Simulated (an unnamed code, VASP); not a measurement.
## B15P15C2 in two plane-wave programs

Wanted: the spread between two codes on one cell, functional and k mesh. The cell is taken from a series of runs on this material, whose earlier steps may have relaxed, scaled, displaced or heated it; both programs get it as it stands.

Program: the unnamed code. Level of theory: plane waves, with VASP 6.6.1 beside it; HSE06. Results are calculated unless marked as measured.

### Step 1. Starting point

The cell holds 32 atoms: 2 C, 15 B and 15 P. Cell: a = 7.860 Å, b = 7.860 Å, c = 7.860 Å, α = 109.5°, β = 109.5°, γ = 109.5°. It derives from BP. Nearest the centre at fractional (0.000, 0.125, 0.000): C1 at 0.78 Å, C2 at 0.91 Å, B6 at 2.23 Å, B17 at 2.23 Å, B3 at 2.23 Å, P22 at 2.39 Å, P29 at 2.39 Å, P20 at 2.39 Å.

### Step 2. VASP: single point, HSE06

With cell and atoms fixed, the geometry can't cause a difference; cores, projectors, grids and the points listed under the comparison can.

Lines of VASP's logs that name or quote its potential files are left out.

The run reads the wave functions of an earlier VASP run, which isn't shown here.

INCAR reads:

```
SYSTEM = B15P15C2
PREC = Accurate
ENCUT = 520
EDIFF = 1E-06
NELM = 100
ISMEAR = 0
SIGMA = 0.01
LREAL = Auto
ALGO = Normal
LHFCALC = .TRUE.
AEXX = 0.25
GGA = PE
HFSCREEN = 0.208
LASPH = .TRUE.
NBANDS = 86
PRECFOCK = Fast
LORBIT = 11
LWAVE = .FALSE.
LCHARG = .FALSE.
ISIF = 2
```

POSCAR reads:

```
B15P15C2
1.0
   -4.5380000000      4.5380000000     -4.5380000000
    4.5380000000      4.5380000000      4.5380000000
    4.5380000000     -4.5380000000     -4.5380000000
C B P
2 15 15
Direct
    0.0000000000      0.0260154203      0.0000000000
    0.0000000000      0.2405211545      0.0000000000
    0.2193198055      0.4658448671      0.2193198055
    0.4981012663      0.9960102977      0.4981012663
    0.7552803435      0.5072472269      0.7552803435
    0.7806801945      0.2465250615      0.0000000000
    0.0000000000      0.7519668834      0.2447196565
    0.2481844106      0.2508451974      0.4991973820
    0.5008026180      0.7516478155      0.7489870287
    0.5018987337      0.4979090314      0.0000000000
    0.7518155894      0.0026607868      0.2510129713
    0.0000000000      0.4979090314      0.5018987337
    0.2510129713      0.0026607868      0.7518155894
    0.2447196565      0.7519668834      0.0000000000
    0.4991973820      0.2508451974      0.2481844106
    0.7489870287      0.7516478155      0.5008026180
    0.0000000000      0.2465250615      0.7806801945
    0.2446290735      0.7406656044      0.2446290735
    0.5007561059      0.2519070226      0.5007561059
    0.7574079174      0.7628724871      0.7574079174
    0.7553709265      0.4960365309      0.0000000000
    0.0000000000      0.0054645698      0.2425920826
    0.2470699611      0.4967519772      0.4929348043
    0.5070651957      0.0038171729      0.7541351568
    0.4992438941      0.7511509168      0.0000000000
    0.7529300389      0.2496820161      0.2458648432
    0.0000000000      0.7511509168      0.4992438941
    0.2458648432      0.2496820161      0.7529300389
    0.2425920826      0.0054645698      0.0000000000
    0.4929348043      0.4967519772      0.2470699611
    0.7541351568      0.0038171729      0.5070651957
    0.0000000000      0.4960365309      0.7553709265
```

KPOINTS reads:

```
Automatic mesh
0
Gamma
2 2 2
0 0 0
```

Potentials, in the order of the species: C, B and P (PBE family, release 64).

Run with:

```console
export OMP_NUM_THREADS=4
mpirun -np 1 vasp_std
```

Numbers of over 12 decimals in the logs are rounded to 6 here.

What it wrote:

```text
[banner, memory and clock lines left out]
running    1 mpi-ranks, on    1 nodes
[...]
Offloading initialized ...    1 GPUs detected
[...]
LDA part: xc-table for (Slater+PW92), standard interpolation
 found WAVECAR, reading the header
 POSCAR, INCAR and KPOINTS ok, starting setup
[...]
reading WAVECAR
 the WAVECAR file was read successfully
 initial charge from wavefunction
 entering main loop
       N       E                     dE             d eps       ncg     rms          rms(c)
DAV:   1    -0.240385039895E+03   -0.24039E+03   -0.38983E+00   724   0.664E+00    0.583E+00
DAV:   2    -0.240421351454E+03   -0.36312E-01   -0.15996E-01   808   0.112E+00    0.402E+00
DAV:   3    -0.240416467124E+03    0.48843E-02   -0.89300E-03   782   0.286E-01    0.237E+00
DAV:   4    -0.240414282033E+03    0.21851E-02   -0.14524E-03   790   0.125E-01    0.135E+00
[...]
DAV:   9    -0.240413094362E+03    0.97701E-05   -0.38260E-06   718   0.712E-03    0.701E-02
DAV:  10    -0.240413091203E+03    0.31580E-05   -0.10547E-06   440   0.402E-03    0.393E-02
DAV:  11    -0.240413090237E+03    0.96654E-06   -0.54023E-07   440   0.259E-03
   1 F= -.24041309E+03 E0= -.24041309E+03  d E =-.471676E-67
```

Hardware: 1 × NVIDIA H100 80GB HBM3 (shared with other runs) with 1 MPI rank × 4 threads of AMD EPYC 7R13 (Zen 3), shared host.

Parts of OUTCAR (step 2):

```text
  Total      -21.0213448    -21.0213448    -21.0213448      0.1251844      0.1251844      0.1251844
  in kB      -90.0985105    -90.0985105    -90.0985105      0.5365466      0.5365466      0.5365466
  external PRESSURE =     -90.0985105 kB  Pullay stress =       0.0000000 kB

 POSITION                                       TOTAL-FORCE (eV/Angst)
 -----------------------------------------------------------------------------------
      0.11806      0.11806      0.11806        -0.156129     -0.156129     -0.156129
      1.09148      1.09148      1.09148         0.062213      0.062213      0.062213
      2.11400      2.11400      0.12346         0.042137      0.042137     -0.046837
      4.51989      4.51989     -0.00087         0.001450      0.001450     -0.004510
      2.30189      2.30189     -4.55304        -0.015179     -0.015179     -0.007936
     -2.42400      4.66146     -2.42400         0.042137     -0.046837      0.042137
      4.52296      2.30189      2.30189        -0.007936     -0.015179     -0.015179
      2.27743     -0.00076     -2.25328         0.015254      0.002085     -0.009463
      4.53724      2.28472     -2.26057         0.002085     -0.009463      0.015254
     -0.01811      4.53713     -0.01811         0.001450     -0.004510      0.001450
     -2.26057      2.28472     -4.53876         0.015254     -0.009463      0.002085
      4.53713     -0.01811     -0.01811        -0.004510      0.001450      0.001450
      2.28472     -2.26057     -4.53876        -0.009463      0.015254      0.002085
      2.30189      4.52296      2.30189        -0.015179     -0.007936     -0.015179
[...]
-----------------------------------------------------------------------------------
    total drift:                                0.012033      0.012035      0.012054

  FREE ENERGIE OF THE ION-ELECTRON SYSTEM (eV)
  ---------------------------------------------------
  free  energy   TOTEN  =      -240.4130902369 eV

  energy  without entropy=     -240.4130902369  energy(sigma->0) =     -240.41309024

[... 3 further parts left out ...]
[key lines of the parts left out:]
E-fermi :   6.8740
```

The run ends at a pressure of -9.01 GPa, with forces up to 0.27 eV/Å.

### Step 3. The unnamed code: single point, HSE06

The unnamed code runs on its PAW soft_1 files.

The same cell, functional and mesh now go to the unnamed code, which takes its cutoff from its data sets.

input.yaml reads:

```yaml
crystal:
  lattice:
    - [-4.538, 4.538, -4.538]
    - [4.538, 4.538, 4.538]
    - [4.538, -4.538, -4.538]
  atoms:
    - { symbol: C, position: [0.0, 0.0260154203, 0.0] }
    - { symbol: B, position: [0.2193198055, 0.4658448671, 0.2193198055] }
    - { symbol: B, position: [0.4981012663, -0.0039897023, 0.4981012663] }
    - { symbol: B, position: [0.7552803435, 0.5072472269, 0.7552803435] }
    - { symbol: B, position: [0.7806801945, 0.2465250615, 0.0] }
    - { symbol: B, position: [0.0, 0.7519668834, 0.2447196565] }
    - { symbol: B, position: [0.2481844106, 0.2508451974, 0.499197382] }
    - { symbol: B, position: [0.500802618, 0.7516478155, 0.7489870287] }
    - { symbol: B, position: [0.5018987337, 0.4979090314, 0.0] }
    - { symbol: B, position: [0.7518155894, 0.0026607868, 0.2510129713] }
    - { symbol: B, position: [0.0, 0.4979090314, 0.5018987337] }
    - { symbol: B, position: [0.2510129713, 0.0026607868, 0.7518155894] }
    - { symbol: B, position: [0.2447196565, 0.7519668834, 0.0] }
    - { symbol: B, position: [0.499197382, 0.2508451974, 0.2481844106] }
    - { symbol: B, position: [0.7489870287, 0.7516478155, 0.500802618] }
    - { symbol: B, position: [0.0, 0.2465250615, 0.7806801945] }
    - { symbol: C, position: [0.0, 0.2405211545, 0.0] }
    - { symbol: P, position: [0.2446290735, 0.7406656044, 0.2446290735] }
    - { symbol: P, position: [0.5007561059, 0.2519070226, 0.5007561059] }
    - { symbol: P, position: [0.7574079174, 0.7628724871, 0.7574079174] }
    - { symbol: P, position: [0.7553709265, 0.4960365309, 0.0] }
    - { symbol: P, position: [0.0, 0.0054645698, 0.2425920826] }
    - { symbol: P, position: [0.2470699611, 0.4967519772, 0.4929348043] }
    - { symbol: P, position: [0.5070651957, 0.0038171729, 0.7541351568] }
    - { symbol: P, position: [0.4992438941, 0.7511509168, 0.0] }
    - { symbol: P, position: [0.7529300389, 0.2496820161, 0.2458648432] }
    - { symbol: P, position: [0.0, 0.7511509168, 0.4992438941] }
    - { symbol: P, position: [0.2458648432, 0.2496820161, 0.7529300389] }
    - { symbol: P, position: [0.2425920826, 0.0054645698, 0.0] }
    - { symbol: P, position: [0.4929348043, 0.4967519772, 0.2470699611] }
    - { symbol: P, position: [0.7541351568, 0.0038171729, 0.5070651957] }
    - { symbol: P, position: [0.0, 0.4960365309, 0.7553709265] }
kpoints:
  mp_grid: { grid: [2, 2, 2] }
hamiltonian:
  xc: hse06
  pseudopotentials: { kind: paw, paw: { folder: soft_1 } }
scf:
  occupations: { method: fixed }
  n_extra_bands: 7
output:
  eigenvalues: true
```

Run with:

```console
dft run input.yaml --threads 4 --pin off --max-ram 17510MiB --backend cpu --events-out ev --progress --plain --runs-dir out
```

What it wrote:

```text
scf.n_extra_bands = 7 over 64 filled bands (N_el = 128.0): the run solves 71 bands
Engine: dft, aarch64-unknown-linux-gnu
Pseudopotentials: kind: paw
Pseudopotential: C, paw, valence charge 4, recommended cutoff 420 eV (normal), soft_1/C.paw
Pseudopotential: B, paw, valence charge 3, recommended cutoff 420 eV (normal), soft_1/B.paw
Pseudopotential: P, paw, valence charge 5, recommended cutoff 420 eV (normal), soft_1/P.paw
Functional definition: HSE06
  parameter a = 0.25
  parameter omega = 0.11/bohr
  exchange = pbe_x - a*pbe_x_sr(omega) + a*exact_x_sr(omega)
  correlation = pbe_c
davidson cushion auto → on  (no smearing: the cushion is to keep the highest requested band from converging to the state above it; pin scf.eigensolver.cushion to override)
Crystal: 32 atoms, lattice volume = 373.812 Å³
Basis set: ecut = 420 eV, 7395 PW (Γ)
Bands: 71, of which v1, the nominal top of the filled ones, is band 64 counted from 1 (63 counted from 0)
Symmetry: 6 space group operations
Space group: R3m (ITA 160), of the structure as read, at distance tolerance 7.2e-5 Å
k-points: 4 of 8
Non-local potential: C, projectors of the file, l = 0: 2, l = 1: 2, l = 2: 1
Non-local potential: B, projectors of the file, l = 0: 2, l = 1: 2, l = 2: 1
Non-local potential: P, projectors of the file, l = 0: 2, l = 1: 2, l = 2: 1
PAW form: soft (Blöchl's): semilocal exchange-correlation on the pseudo side does not see the compensation charge
PAW frozen core: C, regenerated for the run's functional, and the local potential with it (the file was generated under x = pbe(κ = 0.804, μ = 0.219515), c = pbe(β = 0.066725))
PAW frozen core: B, regenerated for the run's functional, and the local potential with it (the file was generated under x = pbe(κ = 0.804, μ = 0.219515), c = pbe(β = 0.066725))
PAW frozen core: P, regenerated for the run's functional, and the local potential with it (the file was generated under x = pbe(κ = 0.804, μ = 0.219515), c = pbe(β = 0.066725))
PAW one-centre angular grid: C, 110 points (default); XC on 64 Gauss nodes
PAW one-centre angular grid: B, 110 points (default); XC on 64 Gauss nodes
PAW one-centre angular grid: P, 110 points (default); XC on 64 Gauss nodes
Initial density: superposition of atomic densities (chi_scale 0.1, normalization cell, long waves kept (reshape's long-wave potential 0.15 eV rms))
Initial wavefunctions: pseudopotential atomic-orbital guess
Functional: x = pbe(κ = 0.804, μ = 0.219515), c = pbe(β = 0.066725), warm-up for x = pbe(κ = 0.804, μ = 0.219515) + 0.25 (exact − pbe) at short range (hse, ω = 0.207870 Å⁻¹), c = pbe(β = 0.066725); HSE06 as pw.x's `hse` composes it (authors' and Libxc's form: `xc: wpbeh`)
SCF iter   1: F=—  HF=-14196.083527 eV  |F-HF|=—  |Δ(HF+E_count)|=         —  Δρ=8.73e-2  dr2=3.52e1  ethr=1.00e-1  ⟨swp⟩=5.2  Hψ=1187  notcnv=0
preconditioner: auto → none  [insulator: Δε(μ)=1.843 eV  Ē_g=9.268 eV  n_scr=78 (ndim 8)  ℏωp=21.7 eV  f_vac=0.000]
SCF iter   2: F=—  HF=-14186.929954 eV  |F-HF|=—  |Δ(HF+E_count)|=    9.15e0  Δρ=3.53e-2  dr2=5.81e0  ethr=2.75e-2  ⟨swp⟩=4.8  Hψ=859  notcnv=0
SCF iter   3: F=—  HF=-14186.093204 eV  |F-HF|=—  |Δ(HF+E_count)|=   8.37e-1  Δρ=1.95e-2  dr2=2.60e0  ethr=4.54e-3  ⟨swp⟩=4.5  Hψ=822  notcnv=0
SCF iter   4: F=—  HF=-14185.611356 eV  |F-HF|=—  |Δ(HF+E_count)|=   4.82e-1  Δρ=8.60e-3  dr2=3.49e-1  ethr=2.03e-3  ⟨swp⟩=4.2  Hψ=783  notcnv=0
SCF iter   5: F=—  HF=-14185.553488 eV  |F-HF|=—  |Δ(HF+E_count)|=   5.79e-2  Δρ=3.37e-3  dr2=5.00e-2  ethr=2.72e-4  ⟨swp⟩=3.8  Hψ=694  notcnv=0
iter 6 solved again at ethr=2.91e-6 eV; its pass at ethr=3.91e-5 eV (dr2=3.73e-3 eV) is discarded
SCF iter   6: F=—  HF=-14185.546073 eV  |F-HF|=—  |Δ(HF+E_count)|=   7.42e-3  Δρ=1.10e-3  dr2=3.55e-3  ethr=2.91e-6  ⟨swp⟩=3.5  Hψ=1444  notcnv=0
SCF iter   7: F=—  HF=-14185.546088 eV  |F-HF|=—  |Δ(HF+E_count)|=   1.57e-5  Δρ=3.81e-4  dr2=7.31e-4  ethr=2.78e-6  ⟨swp⟩=4.0  Hψ=806  notcnv=0
SCF iter   8: F=-14185.546020 eV  HF=-14185.546034 eV  |F-HF|=1.31e-5  |Δ(HF+E_count)|=   5.47e-5  Δρ=1.07e-4  dr2=4.86e-5  ethr=5.71e-7  ⟨swp⟩=4.0  Hψ=772  notcnv=0
SCF 1 stopped early in 8 iterations: F = -14185.546020 eV  dr2 = 4.86e-5
  greatest PAW one-centre occupation: 0.765 electrons in one spin orbital (limit 2), on the P atom at site 29 (counted from 0), in its partial waves of l = 0
Initial density: handed on by an earlier stage of this run
Initial wavefunctions: those handed on with the density
Functional: x = pbe(κ = 0.804, μ = 0.219515) + 0.25 (exact − pbe) at short range (hse, ω = 0.207870 Å⁻¹), c = pbe(β = 0.066725); HSE06 as pw.x's `hse` composes it (authors' and Libxc's form: `xc: wpbeh`)
Exchange kernel: α = 0.2500, screened, ω = 0.2079 Å⁻¹, Wigner–Seitz truncation, v(0) = 1028.1591 eV·Å³, q-mesh 2×2×2, nearest image of the exchange supercell L = 15.72 Å, pair-density grid 32×32×32, without the augmentation charges, whose exchange is taken in its separable form by FFT convolution over the k-point mesh (sized by the pseudopotential files, 45×45×45 at the most), smooth part of the exact exchange by density-matrix convolution
Frozen-core exchange: fock
SCF iter   1: F=—  HF=-14195.524147 eV  |F-HF|=—  |Δ(HF+E_count)|=         —  Δρ=5.01e-3  dr2=5.78e-2  ethr=3.79e-7  ⟨swp⟩=9.0  Hψ=1886  notcnv=0
preconditioner: auto → none  [insulator: Δε(μ)=1.704 eV  Ē_g=10.436 eV  n_scr=78 (ndim 8)  ℏωp=21.7 eV  f_vac=0.000]
[...]
SCF iter   3: F=—  HF=-14195.548062 eV  |F-HF|=—  |Δ(HF+E_count)|=   4.70e-2  Δρ=9.73e-4  dr2=2.07e-3  ethr=3.79e-7  ⟨swp⟩=6.5  Hψ=1330  notcnv=0
SCF iter   4: F=—  HF=-14195.547353 eV  |F-HF|=—  |Δ(HF+E_count)|=   7.09e-4  Δρ=2.79e-4  dr2=3.29e-4  ethr=3.79e-7  ⟨swp⟩=3.0  Hψ=912  notcnv=0
SCF iter   5: F=—  HF=-14195.549382 eV  |F-HF|=—  |Δ(HF+E_count)|=   2.03e-3  Δρ=2.49e-4  dr2=5.43e-4  ethr=1.24e-7  ⟨swp⟩=4.5  Hψ=1091  notcnv=0
SCF iter   6: F=—  HF=-14195.549253 eV  |F-HF|=—  |Δ(HF+E_count)|=   1.29e-4  Δρ=8.60e-5  dr2=7.74e-5  ethr=1.24e-7  ⟨swp⟩=4.0  Hψ=924  notcnv=0
SCF iter   7: F=-14195.549230 eV  HF=-14195.549232 eV  |F-HF|=1.33e-6  |Δ(HF+E_count)|=   2.12e-5  Δρ=1.94e-5  dr2=6.58e-6  ethr=5.67e-8  ⟨swp⟩=3.2  Hψ=754  notcnv=0
SCF 2 stopped early in 7 iterations: F = -14195.549230 eV  dr2 = 6.58e-6
  greatest PAW one-centre occupation: 0.761 electrons in one spin orbital (limit 2), on the P atom at site 30 (counted from 0), in its partial waves of l = 0
hybrid outer 1: dexx = +6.055e-2 eV, tail = 4.23e-5 eV
Exchange kernel: α = 0.2500, screened, ω = 0.2079 Å⁻¹, Wigner–Seitz truncation, v(0) = 1028.1591 eV·Å³, q-mesh 2×2×2, nearest image of the exchange supercell L = 15.72 Å, pair-density grid 32×32×32, without the augmentation charges, whose exchange is taken in its separable form by FFT convolution over the k-point mesh (sized by the pseudopotential files, 45×45×45 at the most), smooth part of the exact exchange by density-matrix convolution
Frozen-core exchange: fock
SCF iter   1: F=—  HF=-14195.548454 eV  |F-HF|=—  |Δ(HF+E_count)|=         —  Δρ=2.20e-5  dr2=2.86e-6  ethr=1.65e-7  ⟨swp⟩=3.8  Hψ=670  notcnv=0
preconditioner: auto → none  [insulator: Δε(μ)=1.749 eV  Ē_g=10.455 eV  n_scr=78 (ndim 8)  ℏωp=21.7 eV  f_vac=0.000]
iter 2 solved again at ethr=1.02e-10 eV; its pass at ethr=1.98e-9 eV (dr2=1.31e-7 eV) is discarded
SCF iter   2: F=—  HF=-14195.548453 eV  |F-HF|=—  |Δ(HF+E_count)|=   3.74e-7  Δρ=6.80e-6  dr2=3.19e-7  ethr=1.02e-10  ⟨swp⟩=3.2  Hψ=1554  notcnv=0
SCF iter   3: F=—  HF=-14195.548455 eV  |F-HF|=—  |Δ(HF+E_count)|=   1.73e-6  Δρ=5.25e-6  dr2=1.21e-7  ethr=1.02e-10  ⟨swp⟩=5.8  Hψ=1020  notcnv=0
SCF iter   4: F=-14195.548455 eV  HF=-14195.548455 eV  |F-HF|=1.15e-8  |Δ(HF+E_count)|=   3.34e-8  Δρ=1.00e-6  dr2=2.41e-8  ethr=9.04e-11  ⟨swp⟩=3.8  Hψ=832  notcnv=0
SCF 3 converged in 4 iterations: F = -14195.548455 eV  dr2 = 2.41e-8
hybrid outer 2: dexx = +2.211e-6 eV, tail = 5.21e-8 eV, Δε = 6.80e-4 eV (about 2.68e-5 eV left of the loop's levels)
hybrid SCF converged: 2 outer / 11 inner (+8 warm-up), last move |dexx| = 2.21e-6 eV, tail = 5.21e-8 eV
Stability not checked: this state was not tested for a lower state beside it, because the functional holds exact exchange (a hybrid, or Hartree-Fock), whose exchange loop this test does not read (fock_operator; see scf.lower_state_search)
Free energy (F): -14195.548455 eV
Frozen-core exchange: fock
Harris-Foulkes:  -14195.548455 eV  (|F-HF|=1.15e-8)
Internal energy: -14195.548455 eV  (E = F + TS)
E sigma→0 (E₀):  -14195.548455 eV
Fermi energy:    8.571192 eV
--- Per-component energies (eV) ---
  E_band       = 177.811609
  E_kinetic    = 1951.060430
  E_local      = -1115.656315  (includes V_loc(G=0)·N_el)
  E_nonlocal   = 627.542960
  E_hartree    = 318.070547
  E_xc         = -1370.628681
  E_vxc        = -1314.554184  (∫ρ·V_xc dr)
  E_exx        = -221.088815  (= α·E_x^exact, valence–valence)
  E_paw        = -9843.112569  (= ΣΔE_a)
  E_vpaw       = -164.545016  (= ΣTr[D̂ρ^β])
  E_aug_tail   = 0.000106  (compensation charges beyond the density's cutoff)
  E_ewald      = -4540.378554
  E_core_change = -1.357565  (= ΣΔE_core)
  E_smearing   = -0.000000  (= −TS)
  E_closure    = -0.000000  (closes the sum)
  Σ components = -14195.548455   (vs F -14195.548455, Δ=1.82e-12)
--- Band table (eV) ---
  k-point 0: bands = [... 60 lower, 6.8267, 8.5178, 8.5712, 8.5712, 10.3204, 10.7454, 10.7454, 10.9690, ... 3 higher]
  k-point 1: bands = [... 60 lower, 6.3883, 6.4639, 7.8980, 8.2172, 11.2405, 11.6293, 12.1146, 12.1196, ... 3 higher]
  k-point 2: bands = [... 60 lower, 6.3302, 6.3743, 7.9064, 8.2215, 11.2017, 11.6157, 11.9607, 12.2535, ... 3 higher]
  k-point 3: bands = [... 60 lower, 6.7445, 6.7980, 6.8821, 6.8821, 10.6699, 11.1539, 11.1539, 11.1556, ... 3 higher]
```

Wall time 38 s (4 threads of Arm Neoverse V1, shared host); peak memory 3.2 GiB.

In the SCF lines HF is the Harris–Foulkes energy and dr2 the Hartree energy of the density residual, in eV; the loop may stop once dr2 is under the threshold and the program's other checks hold. Hψ counts applications of the Hamiltonian.

### Step 4. Differences

Known differences besides the potentials themselves: exact exchange at q = 0 is treated differently, which shows on coarse meshes; VASP keeps PBE cores, the unnamed code makes them for the functional; fixed occupations in the unnamed code, narrow Gaussian smearing in VASP; the cutoff is 420 eV in the unnamed code and 520 eV in VASP (PREC = Accurate, projectors in real space); VASP takes a coarser grid for exact exchange (PRECFOCK = Fast). Total energies have different zeros and are not compared.

The two programs side by side:

| quantity | unnamed code | VASP | difference |
| --- | --- | --- | --- |
| gap on the k mesh (eV) | 1.749 | 1.746 | +0.004 |

A gap on the mesh is an upper bound, since the band edges may lie between its points.

### Step 5. What came out

```json
{
  "difference in gap on the k mesh (single point, HSE06)": "0.0035 eV"
}
```

**Reading.** The difference in gap on the k mesh is 0.0035 eV (single point, HSE06), within the 0.08 eV picked in this series as the mark of a large difference. How closely two codes agree says nothing of how well the functional describes the real material.

[Lines on the potential files, build, host, timing and source positions are cut from VASP's logs without a mark.]

[Logs are printed without paths, hosts, clocks, repeated set-up lines and the standing remarks that a program may print on its own settings, such as how far it seeks lower states.]

[Hosts, paths, dates, database ids (printed as entryN), source tags and the programs' standing remarks are cut or masked in the printed files.]

[VASP runs that did not converge can be left out without a line of their own.]
